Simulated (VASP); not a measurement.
These are LDA (Ceperley-Alder, Perdew-Zunger), VASP's LDA PAW potentials (set 64) (plane waves; VASP) values and carry that method's errors.

Input for VASP

INCAR:
```
SYSTEM  =  TlBr
ICHARG  =  11   ! fixed density
ENCUT  =  520   ! plane-wave cut-off (eV)
LREAL  =  .FALSE.   ! projection in real space or not
LWAVE  =  .FALSE.
PREC  =  Accurate
LASPH  =  .TRUE.
ISMEAR  =  0
EDIFF  =  1E-7   ! SCF stop (eV)
SIGMA  =  0.05
LMAXMIX  =  4
ALGO  =  Normal   ! blocked Davidson
LORBIT  =  11   ! lm-projected
NELM  =  100   ! most electronic steps
LCHARG  =  .FALSE.
```

### KPOINTS
```
k-points along high-symmetry lines
15
Line-mode
Reciprocal
  0.000000   0.000000   0.000000 ! GAMMA
  0.000000   0.500000   0.000000 ! X

  0.000000   0.500000   0.000000 ! X
  0.500000   0.500000   0.000000 ! M

  0.500000   0.500000   0.000000 ! M
  0.000000   0.000000   0.000000 ! GAMMA

  0.000000   0.000000   0.000000 ! GAMMA
  0.500000   0.500000   0.500000 ! R

  0.500000   0.500000   0.500000 ! R
  0.000000   0.500000   0.000000 ! X

  0.500000   0.500000   0.500000 ! R
  0.500000   0.500000   0.000000 ! M
```

**POSCAR**
```
TlBr
1
    3.8421335377     0.0000000000     0.0000000000
    0.0000000000     3.8421335377     0.0000000000
    0.0000000000     0.0000000000     3.8421335377
Tl Br
1 1
Direct
  0.0000000000   0.0000000000   0.0000000000
  0.5000000000   0.5000000000   0.5000000000
```

POTCAR, in this order: Tl_d Br (LDA.64 set). Program: vasp_std. Read from the step before: CHGCAR.

Output of the run:

File OUTCAR:
```
 ion  position               nearest neighbor table
   1  0.000  0.000  0.000-   2 3.33   2 3.33   2 3.33   2 3.33   2 3.33   2 3.33   2 3.33   2 3.33
  LATTYP: Found a simple cubic cell.
 ALAT       =     3.8421335377
 Subroutine PRICEL returns:
 Original cell was already a primitive cell.
 Subroutine GETGRP returns: Found 48 space group operations
The static configuration has the point symmetry O_h .
The dynamic configuration has the point symmetry O_h .
 Subroutine INISYM returns: Found 48 space group operations
   k-points           NKPTS =     90   k-points in BZ     NKDIM =     90   number of bands    NBANDS=     14
   number of dos      NEDOS =    301   number of ions     NIONS =      2
   total plane-waves  NPLWV =  27000
   dimension x,y,z NGX =    30 NGY =   30 NGZ =   30
   dimension x,y,z NGXF=    60 NGYF=   60 NGZF=   60
   ions per type =               1   1
   PREC   = accura    normal or accurate (medium, high low for compatibility)
   ISTART =      0    job   : 0-new  1-cont  2-samecut
   ICHARG =     11    charge: 1-file 2-atom 10-const
   ISPIN  =      1    spin polarized calculation?
   LNONCOLLINEAR =      F non collinear calculations
   LSORBIT =      F    spin-orbit coupling
   INIWAV =      1    electr: 0-lowe 1-rand  2-diag
   ENCUT  =  520.0 eV  38.22 Ry    6.18 a.u.   7.14  7.14  7.14*2*pi/ulx,y,z
   NELM   =    100;   NELMIN=  2; NELMDL= -5     # of ELM steps
   EDIFF  = 0.1E-06   stopping-criterion for ELM
   LREAL  =      F    real-space projection
   NLSPLINE    = F    spline interpolate recip. space projectors
   LMAXMIX     =    4 max onsite mixed and CHGCAR
   VOSKOWN=      0    Vosko Wilk Nusair interpolation
   EDIFFG = 0.1E-05   stopping-criterion for IOM
   NSW    =      0    number of steps for IOM
   NBLOCK =      1;   KBLOCK =      1    inner block; outer block
   IBRION =     -1    ionic relax: 0-MD 1-quasi-New 2-CG
   NFREE  =      0    steps in history (QN), initial steepest desc. (CG)
   ISIF   =      2    stress and relaxation
   ISYM   =      2    0-nonsym 1-usesym 2-fastsym
   TEIN   =    0.0    initial temperature
   TEBEG  =    0.0;   TEEND  =   0.0 temperature during run
   SMASS  =  -3.00    Nose mass-parameter (am)
...
```

**OSZICAR**
```
       N       E                     dE             d eps       ncg     rms          rms(c)
DAV:   1     0.958886708825E+02    0.95889E+02   -0.10085E+04  2584   0.125E+03
DAV:   2    -0.276870130061E+01   -0.98657E+02   -0.95701E+02  3132   0.253E+02
DAV:   3    -0.625870163605E+01   -0.34900E+01   -0.34851E+01  2772   0.422E+01
DAV:   4    -0.627858126214E+01   -0.19880E-01   -0.19878E-01  3024   0.377E+00
DAV:   5    -0.627875235461E+01   -0.17109E-03   -0.17109E-03  2832   0.347E-01
DAV:   6    -0.627875540654E+01   -0.30519E-05   -0.30519E-05  3036   0.446E-02
DAV:   7    -0.627875547699E+01   -0.70449E-07   -0.70397E-07  2886   0.640E-03
   1 F= -.62787555E+01 E0= -.62787555E+01  d E =-.377781E-11
```

OUTCAR:
```
 val. band max:        3.4627720704   @ k =   0.0000   0.5000   0.0000

 cond. band min:       4.8116149716   @ k =   0.0000   0.5000   0.0000



 k-point     1 :       0.0000    0.0000    0.0000
  band No.  band energies     occupation
      1     -10.9868      2.00000
      2      -6.9121      2.00000
      3      -6.9121      2.00000
      4      -6.6683      2.00000
      5      -6.6683      2.00000
      6      -6.6683      2.00000
      7      -1.6011      2.00000
      8       1.6422      2.00000
      9       1.6422      2.00000
     10       1.6422      2.00000
     11       9.9829      0.00000
     12       9.9829      0.00000
     13      10.8899      0.00000
     14      10.8899      0.00000

 k-point     2 :       0.0000    0.0357    0.0000
  band No.  band energies     occupation
      1     -10.9829      2.00000
      2      -6.9119      2.00000
      3      -6.9098      2.00000
      4      -6.6695      2.00000
      5      -6.6695      2.00000
      6      -6.6682      2.00000
      7      -1.6197      2.00000
      8       1.6495      2.00000
      9       1.6495      2.00000
     10       1.6534      2.00000
     11       9.9147      0.00000
     12       9.9904      0.00000
     13      10.8647      0.00000
     14      10.8649      0.00000

 k-point     3 :       0.0000    0.0714    0.0000
  band No.  band energies     occupation
      1     -10.9712      2.00000
      2      -6.9113      2.00000
      3      -6.9031      2.00000
      4      -6.6730      2.00000
      5      -6.6730      2.00000
      6      -6.6679      2.00000
      7      -1.6742      2.00000
      8       1.6709      2.00000
      9       1.6709      2.00000
     10       1.6868      2.00000
     11       9.7009      0.00000
     12      10.0129      0.00000
     13      10.7903      0.00000
     14      10.7903      0.00000

 k-point     4 :       0.0000    0.1071    0.0000
  band No.  band energies     occupation
      1     -10.9523      2.00000
...
```

The density is held fixed in this step, so its total energy and stress have no physical meaning. Unless said otherwise, spin-orbit coupling is left out, though it shifts the bands of the heavy elements here.

The compound is TlBr in the CsCl type structure. It was relaxed first, which changed the volume by -11 %.
